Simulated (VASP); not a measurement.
# B31N32 (a cell with a defect) in VASP: relaxation of the atoms with PBEsol

Aim: the relaxation of the atoms of B31N32 (a cell with a defect) with PBEsol.

All numbers are computed with VASP 6.6.1; they aren't measurements. Logs are shortened: lines on timing, memory, paths and dates and some standing lists are left out, and cuts for length are marked.

## (1) The cell of the first run

The cell holds a defect, 63 atoms: a = 7.212 Å, b = 7.212 Å, c = 7.212 Å, α = 90.00°, β = 90.00°, γ = 90.00°.

## (2) Relaxation of the atoms, PBEsol

INCAR

```
SYSTEM = B31N32
ALGO     = Normal         ! electronic algorithm
EDIFF    = 1E-6           ! SCF threshold, eV
EDIFFG   = -0.03          ! ionic threshold
ENCUT    = 520            ! plane-wave cutoff, eV
GGA      = PS             ! functional
IBRION   = 2              ! ionic algorithm
ISIF     = 2              ! what is computed and relaxed
ISMEAR   = -1             ! smearing method
ISYM     = 0            
LASPH    = .TRUE.         ! aspherical terms in the spheres
LCHARG   = .FALSE.        ! write CHGCAR
LREAL    = Auto         
LWAVE    = .FALSE.        ! write WAVECAR
NELECT   = 256.0        
NELM     = 80             ! most SCF steps
NSW      = 100            ! ionic steps
PREC     = Accurate       ! precision mode
SIGMA    = 0.05           ! smearing width, eV
```

KPOINTS

```
Automatic mesh
0
Gamma
  1 1 1
  0.25 0.25 0.25
```

POSCAR

```
B31N32
1.0
    7.2115910000      0.0000000000      0.0000000000
    0.0000000000      7.2115910000      0.0000000000
    0.0000000000      0.0000000000      7.2115910000
B N
31 32
Direct
    0.9944780000      0.0043850000      0.9994710000
    0.0031190000      0.0006790000      0.4990830000
    0.9986410000      0.4981590000      0.9995730000
    0.0018680000      0.5042720000      0.4982440000
    0.5005690000      0.0030090000      0.0012760000
    0.4964520000      0.9974900000      0.5010870000
    0.5016970000      0.5015920000      0.9935140000
    0.2504660000      0.2535590000      0.9991260000
    0.2516550000      0.2521790000      0.5002650000
    0.2485450000      0.7513010000      0.9960410000
    0.2553130000      0.7504560000      0.4985250000
    0.7505340000      0.2505520000      0.9958940000
    0.7460040000      0.2471730000      0.4936580000
    0.7467810000      0.7449360000      0.9946610000
    0.7540640000      0.7487060000      0.4989180000
    0.2479690000      0.9995070000      0.2485350000
    0.2504480000      0.0030550000      0.7457540000
    0.2488410000      0.5008710000      0.2539800000
    0.2502530000      0.5009020000      0.7491870000
    0.7526380000      0.0034980000      0.2537910000
    0.7502310000      0.9998610000      0.7500050000
    0.7452550000      0.4976760000      0.2481020000
    0.7470010000      0.4930830000      0.7484310000
    0.0013760000      0.2507500000      0.2530580000
    0.9996160000      0.2464510000      0.7468580000
    0.0009230000      0.7549410000      0.2546690000
    0.0015380000      0.7451730000      0.7471890000
    0.5023680000      0.2449360000      0.2534020000
    0.5015480000      0.2493710000      0.7559210000
    0.5002680000      0.7492540000      0.2504030000
    0.5031030000      0.7460170000      0.7513590000
    0.1246980000      0.1234530000      0.1212310000
    0.1231970000      0.1241800000      0.6231330000
    0.1266490000      0.6255060000      0.1272010000
    0.1242220000      0.6213150000      0.6240720000
    0.6299560000      0.1247610000      0.1225480000
    0.6244410000      0.1260130000      0.6268180000
    0.6251860000      0.6246380000      0.1232600000
    0.6220200000      0.6285520000      0.6226800000
    0.3801430000      0.3738830000      0.1236540000
    0.3774070000      0.3767080000      0.6234880000
    0.3800920000      0.8732740000      0.1210560000
    0.3749520000      0.8775340000      0.6273030000
    0.8718710000      0.3740680000      0.1262640000
    0.8765500000      0.3709220000      0.6246090000
    0.8733670000      0.8793000000      0.1271130000
    0.8739100000      0.8702430000      0.6218660000
    0.3762840000      0.1204760000      0.3767750000
    0.3763280000      0.1267400000      0.8736760000
    0.3734430000      0.6214110000      0.3773170000
    0.3744890000      0.6262940000      0.8768250000
    0.8740710000      0.1261150000      0.3735480000
    0.8777970000      0.1279210000      0.8743870000
    0.8754160000      0.6259860000      0.3733580000
    0.8760020000      0.6282840000      0.8746700000
    0.1232810000      0.3784390000      0.3756990000
    0.1268100000      0.3748620000      0.8739240000
    0.1193260000      0.8785740000      0.3719640000
    0.1270510000      0.8721860000      0.8772380000
    0.6223590000      0.3767560000      0.3762000000
    0.6270440000      0.3777240000      0.8749760000
    0.6255660000      0.8675680000      0.3713890000
    0.6294820000      0.8764000000      0.8743110000
```

Potentials or basis: VASP PAW PBE potentials, release 64 (B, N).

Run with:

```bash
cat potpaw_PBE.64/B/POTCAR potpaw_PBE.64/N/POTCAR > POTCAR
mpirun -np 1 vasp_std > vasp.out
```

OUTCAR:

```text
SYSTEM = B31N32
   EDIFF = 1E-6
   EDIFFG = -0.03
   ENCUT = 520
   GGA = PS
   IBRION = 2
   ISIF = 2
   ISMEAR = -1
   ISYM = 0
   LASPH = .TRUE.
   LREAL = Auto
   NELECT = 256.0
   NELM = 80
   NSW = 100
   PREC = Accurate

 ion  position               nearest neighbor table
   1  0.994  0.004  0.999-  53 1.52  32 1.55  46 1.56  59 1.61
   2  0.003  0.001  0.499-  58 1.52  33 1.53  52 1.58  47 1.59
   3  0.999  0.498  1.000-  57 1.57  44 1.57  55 1.57  34 1.59
   4  0.002  0.504  0.498-  35 1.52  56 1.54  54 1.55  45 1.60
   5  0.501  0.003  0.001-  42 1.54  36 1.55  49 1.56  63 1.59
   6  0.496  0.997  0.501-  48 1.53  43 1.53  37 1.59  62 1.62
[... 43 lines left out ...]
  50  0.373  0.621  0.377-  18 1.53  11 1.53  30 1.59
  51  0.374  0.626  0.877-   7 1.54  10 1.54  31 1.56  19 1.57
  52  0.874  0.126  0.374-  20 1.51  13 1.54  24 1.55   2 1.58
  53  0.878  0.128  0.874-   1 1.52  25 1.53  12 1.55  21 1.58
  54  0.875  0.626  0.373-  15 1.54   4 1.55  26 1.55  22 1.60
  55  0.876  0.628  0.875-  14 1.52  27 1.54   3 1.57  23 1.63
  56  0.123  0.378  0.376-  18 1.54   4 1.54  24 1.55   9 1.58
  57  0.127  0.375  0.874-   8 1.54  19 1.56   3 1.57  25 1.59
  58  0.119  0.879  0.372-  26 1.50   2 1.52  16 1.55  11 1.63
  59  0.127  0.872  0.877-  10 1.50  27 1.59  17 1.61   1 1.61
  60  0.622  0.377  0.376-  13 1.54  22 1.55  28 1.56
  61  0.627  0.378  0.875-  23 1.51   7 1.53  12 1.55  29 1.55
  62  0.626  0.868  0.371-  30 1.52  15 1.56  20 1.59   6 1.62
  63  0.629  0.876  0.874-  21 1.53  14 1.54  31 1.58   5 1.59

IMPORTANT INFORMATION: All symmetrisations will be switched off!
NOSYMM: (Re-)initialisation of all symmetry stuff for point group C_1.

----------------------------------------------------------------------------------------

                                     Primitive cell

  volume of cell :     375.0535

  direct lattice vectors                    reciprocal lattice vectors
     7.211591000  0.000000000  0.000000000     0.138665656  0.000000000  0.000000000
     0.000000000  7.211591000  0.000000000     0.000000000  0.138665656  0.000000000
     0.000000000  0.000000000  7.211591000     0.000000000  0.000000000  0.138665656

  length of vectors
     7.211591000  7.211591000  7.211591000     0.138665656  0.138665656  0.138665656

  position of ions in fractional coordinates (direct lattice)
     0.994478000  0.004385000  0.999471000
     0.003119000  0.000679000  0.499083000
     0.998641000  0.498159000  0.999573000
     0.001868000  0.504272000  0.498244000
     0.500569000  0.003009000  0.001276000
     0.496452000  0.997490000  0.501087000
[... 210 lines left out ...]
 NGX is ok and might be reduce to    54
   NGX = 27   NGY = 27   NGZ = 27

--------------------------------------- Ionic step        1  -------------------------------------------

 number of electron     256.0000022 magnetization

 Free energy of the ion-electron system (eV)
  ---------------------------------------------------
  ext. energy  EPLUGINS =         0.00000000
  ---------------------------------------------------
  free energy    TOTEN  =      -543.57806502 eV

  energy without entropy =     -543.57806502  energy(sigma->0) =     -543.57806502

------------------------ aborting loop because EDIFF is reached ----------------------------------------

  FORCE on cell =-STRESS in cart. coord.  units (eV):
  Direction    XX          YY          ZZ          XY          YZ          ZX
  --------------------------------------------------------------------------------------
  -------------------------------------------------------------------------------------
  Total       38.2900731     38.0935937     37.9777640      0.2408401      0.4466977      0.2083500
  in kB      163.5699471    162.7306142    162.2358056      1.0288358      1.9082312      0.8900427
  external PRESSURE =     162.8454556 kB  Pullay stress =       0.0000000 kB
[... 272 lines left out ...]
  FREE ENERGIE OF THE ION-ELECTRON SYSTEM (eV)
  ---------------------------------------------------
  free  energy   TOTEN  =      -546.4973923534 eV

  energy  without entropy=     -546.4973923534  energy(sigma->0) =     -546.49739235

 E-fermi :  10.0682     XC(G=0): -13.0261

 val. band max:        8.7937004458   @ k =  -0.2500  -0.2500   0.2500
 cond. band min:      12.6126057523   @ k =  -0.2500  -0.2500   0.2500
 fundamental gap:      3.8189053064
 Fermi energy:        10.0681975639

 k-point     1 :       0.2500    0.2500    0.2500
  band No.  band energies     occupation
      1     -12.8627      2.00000
      2     -11.8477      2.00000
      3     -11.8349      2.00000
      4     -11.7666      2.00000
      5     -10.8840      2.00000
      6     -10.8594      2.00000
[... 561 lines left out ...]
    139      15.3685      0.00000
    140      15.3796      0.00000
 [bands above 140 left out]

[... ionic steps 4 to 11 ...]

--------------------------------------- Ionic step       12  -------------------------------------------

 number of electron     256.0000072 magnetization

------------------------ aborting loop because EDIFF is reached ----------------------------------------
[... 189 lines left out ...]
--------------------------------------- Ionic step       14  -------------------------------------------

 number of electron     256.0000072 magnetization

 Free energy of the ion-electron system (eV)
  ---------------------------------------------------
  ext. energy  EPLUGINS =         0.00000000
  ---------------------------------------------------
  free energy    TOTEN  =      -546.92037882 eV

  energy without entropy =     -546.92037882  energy(sigma->0) =     -546.92037882

 E-fermi :   9.9660     XC(G=0): -13.0267

 val. band max:        8.7026498879   @ k =   0.2500   0.2500   0.2500
 cond. band min:      12.6458070962   @ k =  -0.2500   0.2500   0.2500
 fundamental gap:      3.9431572083
 Fermi energy:         9.9659617327

 k-point     1 :       0.2500    0.2500    0.2500
  band No.  band energies     occupation
      1     -12.8472      2.00000
      2     -11.8618      2.00000
      3     -11.8613      2.00000
      4     -11.7159      2.00000
      5     -10.8941      2.00000
      6     -10.8937      2.00000
[... 561 lines left out ...]
    139      15.3690      0.00000
    140      15.4405      0.00000
 [bands above 140 left out]

------------------------ aborting loop because EDIFF is reached ----------------------------------------

  FORCE on cell =-STRESS in cart. coord.  units (eV):
  Direction    XX          YY          ZZ          XY          YZ          ZX
  --------------------------------------------------------------------------------------
  -------------------------------------------------------------------------------------
  Total       41.8676553     41.8801839     41.8898973     -0.0085426     -0.0026949     -0.0049245
  in kB      178.8528883    178.9064087    178.9479031     -0.0364928     -0.0115122     -0.0210368
  external PRESSURE =     178.9024000 kB  Pullay stress =       0.0000000 kB
[... 78 lines left out ...]
  FREE ENERGIE OF THE ION-ELECTRON SYSTEM (eV)
  ---------------------------------------------------
  free  energy   TOTEN  =      -546.9203788186 eV

  energy  without entropy=     -546.9203788185  energy(sigma->0) =     -546.92037882

 reached required accuracy - stopping structural energy minimisation
```

Run time: 67 min. Hardware: 1 thread of Intel Xeon Platinum 8375C at 2.90GHz (Ice Lake), shared host; peak memory 0.51 GiB.

What came out:

- Free energy: -546.9204 eV
- Energy gained by relaxing: 53.1 meV/atom
- Ionic steps: 14
- Largest force after relaxing: 0.015 eV/Å

Forces on the atoms (eV/Å):
```
B   -0.001 -0.002  0.005
B   -0.003 -0.004  0.000
B   -0.002 -0.001 -0.001
B   -0.005 -0.001  0.003
B   -0.002 -0.001  0.006
B    0.000  0.003 -0.001
B    0.005 -0.001  0.007
B    0.001  0.000  0.003
B    0.001 -0.003 -0.003
B    0.003 -0.002  0.005
B    0.002 -0.001  0.000
B   -0.005  0.004  0.003
B    0.002  0.010  0.002
B    0.001 -0.005  0.004
B    0.002  0.006  0.000
B    0.006 -0.003  0.000
B    0.003 -0.002 -0.005
B    0.006  0.000 -0.003
B   -0.004  0.000  0.000
B   -0.005 -0.005  0.000
B   -0.002  0.001 -0.005
B    0.003  0.006  0.000
B    0.003 -0.001  0.000
B   -0.002 -0.001 -0.002
B   -0.003  0.003 -0.004
B   -0.002 -0.005  0.001
B   -0.008 -0.003  0.000
B    0.002  0.009 -0.001
B    0.002  0.004 -0.005
B    0.006  0.003 -0.003
B    0.001 -0.003 -0.004
N    0.004  0.002  0.001
N    0.003  0.002  0.004
N    0.003 -0.008  0.001
N    0.001 -0.002  0.002
N   -0.004  0.002  0.000
N   -0.006  0.002 -0.004
N    0.002  0.000 -0.002
N   -0.009  0.001  0.000
N   -0.003 -0.004  0.001
N   -0.003  0.003 -0.009
N   -0.001 -0.004  0.001
N    0.002  0.005  0.002
N    0.002  0.000  0.003
N    0.003  0.005  0.001
N    0.000  0.001 -0.003
N   -0.006  0.002  0.001
N    0.005  0.007  0.003
N    0.001  0.003 -0.013
N   -0.003 -0.014  0.006
N   -0.002  0.003 -0.004
N   -0.003  0.003  0.004
N   -0.002 -0.003  0.002
N    0.004 -0.003  0.003
N   -0.001  0.000 -0.002
N    0.005 -0.001 -0.003
N    0.005 -0.002 -0.001
N    0.007 -0.005 -0.001
N   -0.001 -0.005 -0.005
N   -0.001  0.000  0.011
N   -0.002  0.001 -0.005
N   -0.001  0.004  0.007
N   -0.005  0.000 -0.003
```

Step by step:
```csv
step,energy change (eV),largest force (eV/Å),pressure (GPa)
1,0.0000,4.3130,16.28
2,2.8783,9.1997,23.99
3,-2.9193,1.3406,17.11
4,-3.0555,1.4236,18.22
5,-3.2611,0.5349,17.58
6,-3.3141,0.4371,17.82
7,-3.3227,0.2372,17.74
8,-3.3365,0.1666,17.92
9,-3.3384,0.1128,17.87
10,-3.3410,0.0872,17.88
11,-3.3414,0.0552,17.87
12,-3.3421,0.0325,17.89
13,-3.3421,0.0302,17.89
14,-3.3423,0.0152,17.89
```

Caveat: the cell carries a net charge on a neutralising background, which shifts energy and pressure; the cell is charged against a uniform background, so pressure and absolute levels hang on convention; the PAW data sets were made with another functional, which shifts forces and pressure a little.
